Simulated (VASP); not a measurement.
Method: PBEsol GGA, VASP's PBE PAW potentials (set 64) (plane waves; VASP).

A VASP calculation is set up with these files.

### POSCAR
```
Si2N2O
1
    4.4652968689    -2.7626708141     0.0000000000
    4.4652968689     2.7626708141     0.0000000000
    0.0000000000     0.0000000000     4.8747152894
Si N O
4 4 2
Direct
  0.3274723783   0.0267166834   0.7291667641
  0.6725276217   0.9732833166   0.2291667641
  0.9732833166   0.6725276217   0.7291667641
  0.0267166834   0.3274723783   0.2291667641
  0.3429261284   0.0956257575   0.3848185051
  0.6570738716   0.9043742425   0.8848185051
  0.9043742425   0.6570738716   0.3848185051
  0.0956257575   0.3429261284   0.8848185051
  0.2091670580   0.7908329420   0.7792994615
  0.7908329420   0.2091670580   0.2792994615
```

KPOINTS:
```
K-points
0
G
 4 4 4
```

INCAR:
```
SYSTEM = Si2N2O
PREC = Accurate; ENCUT = 520; LREAL = .FALSE.
LASPH = .TRUE.
EDIFF = 1E-6; NELM = 100; ALGO = Normal
ISMEAR = 0; SIGMA = 0.05
GGA = PS
IBRION = 2; NSW = 60; ISIF = 3
EDIFFG = -0.02
LWAVE = .FALSE.; LCHARG = .FALSE.
```

POTCAR, in this order: Si N O (PBE.64 set). Program: vasp_std.

Question: What will the output report for the number of irreducible k-points (NKPTS), largest plane-wave count, number of space-group operations, FFT grid (NGX, NGY, NGZ)?

Answer: 
```
Quantity                                       Value
--------------------------------------  ------------
number of irreducible k-points (NKPTS)            21
largest plane-wave count                        3258
number of space-group operations                   4
FFT grid (NGX, NGY, NGZ)                40 × 40 × 36
```

The structure comes from a computed database's Si2N2O entry (Cmc2_1). This run relaxes it. Symmetry was kept, so distortions that lower it aren't found. The start is the result of an earlier pass.
